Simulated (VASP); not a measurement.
# NaAg3 (Pm-3m) in VASP: single point with PBEsol

Aim: the single point of NaAg3 with PBEsol.

Program: VASP 6.6.1. These are calculated values, not measurements. Logs are shortened: lines on timing, memory, paths and dates and some standing lists are left out, and cuts for length are marked.

**1. The cell of the first run**

Symmetry: Pm-3m, No. 221, cubic system. Conventional cell: a = 4.147 Å, b = 4.147 Å, c = 4.147 Å, α = 90.00°, β = 90.00°, γ = 90.00°. Within 3.9 Å of Na (site symmetry m-3m) lie 12 Ag at 2.93 Å. Within 3.9 Å of Ag (site symmetry 4/mmm) lie 4 Na at 2.93 Å and 8 Ag at 2.93 Å.

**2. Single point, PBEsol**

INCAR

```
  ALGO = Normal
  EDIFF = 1E-6
  ENCUT = 500
  GGA = PS
  GGA_COMPAT = False
  ISIF = 2
  ISMEAR = 0
  LASPH = True
  LCHARG = False
  LREAL = False
  LWAVE = False
  NBANDS = 28
  NELM = 120
  PREC = Accurate
  SIGMA = 0.1
```

KPOINTS

```
k-points
0
Gamma
  5 5 5
```

POSCAR

```
NaAg3
1.0
    4.1466389974      0.0000000000      0.0000000000
    0.0000000000      4.1466389974      0.0000000000
    0.0000000000      0.0000000000      4.1466389974
Na Ag
1 3
Direct
    0.0000000000      0.0000000000      0.0000000000
    0.0000000000      0.5000000000      0.5000000000
    0.5000000000      0.0000000000      0.5000000000
    0.5000000000      0.5000000000      0.0000000000
```

Potentials or basis: VASP PAW PBE potentials, release 64 (Na_pv, Ag).

Command:

```
> cat potpaw_PBE.64/Na_pv/POTCAR potpaw_PBE.64/Ag/POTCAR > POTCAR
> mpirun -np 1 vasp_std > vasp.out
```

OUTCAR:

```text
EDIFF = 1E-6
   ENCUT = 500
   GGA = PS
   ISIF = 2
   ISMEAR = 0
   LASPH = True
   LREAL = False
   NELM = 120
   PREC = Accurate

 ion  position               nearest neighbor table
   1  0.000  0.000  0.000-   2 2.93   3 2.93   4 2.93   2 2.93   3 2.93   2 2.93   4 2.93   2 2.93
                             3 2.93   4 2.93   3 2.93   4 2.93
   2  0.000  0.500  0.500-   1 2.93   3 2.93   4 2.93   1 2.93   4 2.93   1 2.93   3 2.93   1 2.93
                             3 2.93   4 2.93   4 2.93   3 2.93
   3  0.500  0.000  0.500-   1 2.93   2 2.93   4 2.93   1 2.93   4 2.93   2 2.93   4 2.93   4 2.93
                             1 2.93   2 2.93   1 2.93   2 2.93
   4  0.500  0.500  0.000-   1 2.93   2 2.93   3 2.93   2 2.93   3 2.93   1 2.93   3 2.93   3 2.93
                             1 2.93   2 2.93   2 2.93   1 2.93

  LATTYP: Found a simple cubic cell.
 ALAT       =     4.1466389974

  Lattice vectors:

 A1 = (   4.1466389974,   0.0000000000,   0.0000000000)
 A2 = (   0.0000000000,   4.1466389974,   0.0000000000)
 A3 = (   0.0000000000,   0.0000000000,   4.1466389974)

Analysis of symmetry for initial positions (statically):
=====================================================================
 Subroutine PRICEL returns:
 Original cell was already a primitive cell.

 Routine SETGRP: Setting up the symmetry group for a
 simple cubic supercell.

 Subroutine GETGRP returns: Found 48 space group operations
 (whereof 48 operations were pure point group operations)
 out of a pool of 48 trial point group operations.

The static configuration has the point symmetry O_h .

Analysis of symmetry for dynamics (positions and initial velocities):
=====================================================================
 Subroutine PRICEL returns:
 Original cell was already a primitive cell.

 Routine SETGRP: Setting up the symmetry group for a
 simple cubic supercell.

 Subroutine GETGRP returns: Found 48 space group operations
 (whereof 48 operations were pure point group operations)
 out of a pool of 48 trial point group operations.

The dynamic configuration has the point symmetry O_h .

 Subroutine INISYM returns: Found 48 space group operations
 (whereof 48 operations are pure point group operations),
 and found     1 'primitive' translations

----------------------------------------------------------------------------------------

                                     Primitive cell

  volume of cell :      71.2999

  direct lattice vectors                    reciprocal lattice vectors
     4.146638997  0.000000000  0.000000000     0.241159165  0.000000000  0.000000000
     0.000000000  4.146638997  0.000000000     0.000000000  0.241159165  0.000000000
     0.000000000  0.000000000  4.146638997     0.000000000  0.000000000  0.241159165

  length of vectors
     4.146638997  4.146638997  4.146638997     0.241159165  0.241159165  0.241159165

  position of ions in fractional coordinates (direct lattice)
     0.000000000  0.000000000  0.000000000
     0.000000000  0.500000000  0.500000000
     0.500000000  0.000000000  0.500000000
     0.500000000  0.500000000  0.000000000

  ion indices of the primitive-cell ions
   primitive index   ion index
                 1           1
                 2           2
                 3           3
                 4           4

----------------------------------------------------------------------------------------

 KPOINTS: k-points

Automatic generation of k-mesh.
 Grid dimensions read from file:
 generate k-points for:    5    5    5

 Generating k-lattice:

  Cartesian coordinates                     Fractional coordinates (reciprocal lattice)
     0.048231833  0.000000000  0.000000000     0.200000000  0.000000000  0.000000000
     0.000000000  0.048231833  0.000000000     0.000000000  0.200000000  0.000000000
     0.000000000  0.000000000  0.048231833     0.000000000  0.000000000  0.200000000

  Length of vectors
     0.048231833  0.048231833  0.048231833

  Shift w.r.t. Gamma in fractional coordinates (k-lattice)
     0.000000000  0.000000000  0.000000000

 Subroutine IBZKPT returns following result:
 ===========================================

 Found     10 irreducible k-points:

 Following reciprocal coordinates:
            Coordinates               Weight
  0.000000  0.000000  0.000000      1.000000
  0.200000  0.000000  0.000000      6.000000
  0.400000  0.000000  0.000000      6.000000
  0.200000  0.200000  0.000000     12.000000
  0.400000  0.200000  0.000000     24.000000
  0.400000  0.400000  0.000000     12.000000
  0.200000  0.200000  0.200000      8.000000
  0.400000  0.200000  0.200000     24.000000
  0.400000  0.400000  0.200000     24.000000
  0.400000  0.400000  0.400000      8.000000
   k-points           NKPTS =     10   k-points in BZ     NKDIM =     10   number of bands    NBANDS=     28
   number of dos      NEDOS =    301   number of ions     NIONS =      4
   total plane-waves  NPLWV =  27000
   dimension x,y,z NGX =    30 NGY =   30 NGZ =   30
   dimension x,y,z NGXF=    60 NGYF=   60 NGZF=   60
   ions per type =               1   3
   NGX,Y,Z   is equivalent  to a cutoff of  12.03, 12.03, 12.03 a.u.
   NGXF,Y,Z  is equivalent  to a cutoff of  24.06, 24.06, 24.06 a.u.
 SYSTEM =  unknown system
   PREC   = accura    normal or accurate (medium, high low for compatibility)
   ISTART =      0    job   : 0-new  1-cont  2-samecut
   ICHARG =      2    charge: 1-file 2-atom 10-const
   ISPIN  =      1    spin polarized calculation?
   LNONCOLLINEAR =      F non collinear calculations
   LSORBIT =      F    spin-orbit coupling
   LASPH  =      T    aspherical Exc in radial PAW
   ENCUT  =  500.0 eV  36.75 Ry    6.06 a.u.   7.56  7.56  7.56*2*pi/ulx,y,z
   NELM   =    120;   NELMIN=  2; NELMDL= -5     # of ELM steps
   EDIFF  = 0.1E-05   stopping-criterion for ELM
   LREAL  =      F    real-space projection
   EDIFFG = 0.1E-04   stopping-criterion for IOM
   NSW    =      0    number of steps for IOM
   IBRION =     -1    ionic relax: 0-MD 1-quasi-New 2-CG
   NFREE  =      0    steps in history (QN), initial steepest desc. (CG)
   ISIF   =      2    stress and relaxation
   ISYM   =      2    0-nonsym 1-usesym 2-fastsym
   POTIM  = 0.5000    time-step for ionic-motion
   TEBEG  =    0.0;   TEEND  =   0.0 temperature during run
   PSTRESS=    0.0 pullay stress
   NELECT =      40.0000    total number of electrons
   NUPDOWN=      -1.0000    fix difference up-down
   EMIN   =  10.00;   EMAX   =-10.00  energy-range for DOS
   EFERMI =   0.00;   METHOD = LEGACY
   ISMEAR =     0;   SIGMA  =   0.10  broadening in eV -4-tet -1-fermi 0-gaus
   EFERMI_NEDOS =   21; number of points for ismear=-14 and -15
   IALGO  =     38    algorithm
   IMIX   =      4    mixing-type and parameters
     AMIX     =   0.40;   BMIX     =  1.00
     AMIX_MAG =   1.60;   BMIX_MAG =  1.00
  volume/ion in A,a.u.               =      17.82       120.29
  Fermi-wavevector in a.u.,A,eV,Ry     =   1.350202  2.551511 24.804022  1.823044
  Thomas-Fermi vector in A             =   2.477726
   LORBIT       =      0    0 simple, 1 ext, 2 COOP (PROOUT), +10 PAW based schemes
   GGA     = PS    functional components
   LHFCALC =     F    Hartree Fock is set to
   AEXX    =    0.0000 exact exchange contribution
   IVDW    =     0    specifies the selected vdW correction
   LEPSILON=     F    determine dielectric tensor
   LRPA    =     F    only Hartree local field effects (RPA)
 non-spin polarized calculation
 Gauss-broadening in eV      SIGMA  =   0.10
  energy-cutoff  :      500.00
  volume of cell :       71.30
 maximum number of plane-waves:      1839
 NGX is ok and might be reduce to    30
   NGX = 15   NGY = 15   NGZ = 15

 number of electron      40.0000050 magnetization

 Free energy of the ion-electron system (eV)
  ---------------------------------------------------
  ext. energy  EPLUGINS =         0.00000000
  ---------------------------------------------------
  free energy    TOTEN  =       -11.11364696 eV

  energy without entropy =      -11.10507219  energy(sigma->0) =      -11.10935957

 E-fermi :   6.3137     XC(G=0): -11.3195

 val. band max:        6.2364100126   @ k =   0.4000   0.4000   0.2000
 cond. band min:       6.3351025718   @ k =   0.2000   0.0000   0.0000
 fundamental gap:      0.0986925592
 Fermi energy:         6.3137124677

 k-point     1 :       0.0000    0.0000    0.0000
  band No.  band energies     occupation
      1     -17.0076      2.00000
      2     -17.0076      2.00000
      3     -17.0076      2.00000
      4      -0.6236      2.00000
      5       0.3428      2.00000
      6       0.6495      2.00000
[... 20 lines left out ...]
     27      16.9296      0.00000
     28      16.9296      0.00000

 k-point     2 :       0.2000    0.0000    0.0000
  band No.  band energies     occupation
      1     -17.0121      2.00000
      2     -17.0079      2.00000
      3     -17.0079      2.00000
      4      -0.2614      2.00000
      5       0.5363      2.00000
      6       0.7114      2.00000
[... 20 lines left out ...]
     27      15.6037      0.00000
     28      15.8719      0.00000

 k-point     3 :       0.4000    0.0000    0.0000
  band No.  band energies     occupation
      1     -17.0194      2.00000
      2     -17.0085      2.00000
      3     -17.0085      2.00000
      4       0.4602      2.00000
      5       0.8194      2.00000
      6       0.8276      2.00000
[... 20 lines left out ...]
     27      14.1889      0.00000
     28      15.2625      0.00000

 k-point     4 :       0.2000    0.2000    0.0000
  band No.  band energies     occupation
      1     -17.0128      2.00000
      2     -17.0112      2.00000
      3     -17.0083      2.00000
      4       0.0537      2.00000
      5       0.7416      2.00000
      6       0.7860      2.00000
[... 144 lines left out ...]
     27      16.4347      0.00000
     28      17.2109      0.00000

 k-point     9 :       0.4000    0.4000    0.2000
  band No.  band energies     occupation
      1     -17.0169      2.00000
      2     -17.0162      2.00000
      3     -17.0114      2.00000
      4       0.7160      2.00000
      5       1.0155      2.00000
      6       1.0297      2.00000
[... 20 lines left out ...]
     27      17.4117      0.00000
     28      18.8393      0.00000

 k-point    10 :       0.4000    0.4000    0.4000
  band No.  band energies     occupation
      1     -17.0157      2.00000
      2     -17.0148      2.00000
      3     -17.0148      2.00000
      4       0.5904      2.00000
      5       0.7212      2.00000
      6       0.7756      2.00000
[... 20 lines left out ...]
     27      20.7301      0.00000
     28      20.7323      0.00000

------------------------ aborting loop because EDIFF is reached ----------------------------------------

  FORCE on cell =-STRESS in cart. coord.  units (eV):
  Direction    XX          YY          ZZ          XY          YZ          ZX
  --------------------------------------------------------------------------------------
  -------------------------------------------------------------------------------------
  Total       -0.0081387     -0.0081387     -0.0081387     -0.0000000      0.0000000      0.0000000
  in kB       -0.1828849     -0.1828849     -0.1828849     -0.0000000      0.0000000      0.0000000
  external PRESSURE =      -0.1828849 kB  Pullay stress =       0.0000000 kB

 VOLUME and BASIS-vectors are now :
 -----------------------------------------------------------------------------
  energy-cutoff  :      500.00
  volume of cell :       71.30
      direct lattice vectors                 reciprocal lattice vectors
     4.146638997  0.000000000  0.000000000     0.241159165  0.000000000  0.000000000
     0.000000000  4.146638997  0.000000000     0.000000000  0.241159165  0.000000000
     0.000000000  0.000000000  4.146638997     0.000000000  0.000000000  0.241159165

 POSITION                                       TOTAL-FORCE (eV/Angst)
 -----------------------------------------------------------------------------------
      0.00000      0.00000      0.00000         0.000000      0.000000      0.000000
      0.00000      2.07332      2.07332         0.000000      0.000000      0.000000
      2.07332      0.00000      2.07332         0.000000      0.000000      0.000000
      2.07332      2.07332      0.00000         0.000000      0.000000      0.000000
 -----------------------------------------------------------------------------------
    total drift:                                0.000000      0.000000     -0.000000

  FREE ENERGIE OF THE ION-ELECTRON SYSTEM (eV)
  ---------------------------------------------------
  free  energy   TOTEN  =       -11.1136469594 eV

  energy  without entropy=      -11.1050721860  energy(sigma->0) =      -11.10935957
```

It took 15 s on 1 thread of AMD EPYC 7R43 (Zen 3), shared host; peak memory 0.13 GiB.

Results:

* Free energy: -11.1136 eV
* Pressure: 0.0 GPa
* Band gap on the k mesh: zero (bands 20 and 21 overlap by 2.37 eV)

Caveat: the PAW data sets were made with another functional, which shifts forces and pressure a little.
